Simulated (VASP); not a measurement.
## From an unnamed-code input to VASP: SrZrO3 (cubic perovskite)

Unnamed-code input

```yaml
crystal:
  lattice:
    - [4.1476675949, 0.0, 0.0]
    - [0.0, 4.1476675949, 0.0]
    - [0.0, 0.0, 4.1476675949]
  atoms:
    - { symbol: Sr, position: [0.0, 0.0, 0.0] }
    - { symbol: Zr, position: [0.5, 0.5, 0.5] }
    - { symbol: O, position: [0.5, 0.5, 0.0] }
    - { symbol: O, position: [0.5, 0.0, 0.5] }
    - { symbol: O, position: [0.0, 0.5, 0.5] }
kpoints:
  mp_grid: { grid: [6, 6, 6] }
  band_path:
    path: [[0.0, 0.0, 0.0], [0.0, 0.5, 0.0], [0.5, 0.5, 0.0], [0.5, 0.5, 0.5]]
    npoints: 1
hamiltonian:
  xc: r2scan
scf:
  occupations: { method: fixed }
  n_extra_bands: 5
output:
  forces: true
  stress: true
  eigenvalues: true
```

**Question.** Write VASP inputs for this cell and level of theory.

**Answer.** 

INCAR

```
METAGGA = R2SCAN
IBRION = -1
LREAL = .FALSE.
NSW = 0
NBANDS = 28
NELM = 120
LASPH = .TRUE.
EDIFF = 1E-7
LWAVE = .FALSE.
ISMEAR = 0
PREC = Accurate
ALGO = Normal
SIGMA = 0.01
LCHARG = .FALSE.
ENCUT = 520
ISIF = 2
```

KPOINTS

```
KPOINTS created by Atomic Simulation Environment
0
Gamma
6 6 6
0 0 0
```

KPOINTS_OPT

```
special points
4
Reciprocal
0.0000000000 0.0000000000 0.0000000000 1
0.0000000000 0.5000000000 0.0000000000 1
0.5000000000 0.5000000000 0.0000000000 1
0.5000000000 0.5000000000 0.5000000000 1
```

POSCAR

```
Sr Zr O
 1.0000000000000000
     4.1476675948706001   -0.0000000000000000    0.0000000000000000
    -0.0000000000000000    4.1476675948706001    0.0000000000000000
     0.0000000000000000    0.0000000000000000    4.1476675948706001
 Sr  Zr  O
   1   1   3
Cartesian
  0.0000000000000000 -0.0000000000000000 -0.0000000000000000
  2.0738337974353001  2.0738337974353001  2.0738337974353001
  2.0738337974353001  2.0738337974353001  0.0000000000000000
  2.0738337974353001 -0.0000000000000000  2.0738337974353001
 -0.0000000000000000  2.0738337974353001  2.0738337974353001
```

VASP ran with the recommended PBE PAW datasets (40 valence electrons in the cell). Other inputs would serve too.

```json
{"": "gap between bands v and c", "unnamed code": "3.90 eV", "VASP": "3.88 eV"}
{"": "least direct gap", "unnamed code": "4.22 eV", "VASP": "4.20 eV"}
{"": "pressure", "unnamed code": "0.0 GPa", "VASP": "0.3 GPa"}
```

The two codes use different PAW datasets and cutoffs. VASP's cell holds 40 valence electrons and the unnamed code's 40. The unnamed code's stress includes a Pulay correction; VASP's doesn't.

Run time: the r2SCAN single point behind this (5 atoms in its input) took 93 s of wall time on one MPI rank of Intel Xeon Platinum 8488C. Command: `mpirun -np 1 vasp_std`. The host was shared with other jobs.
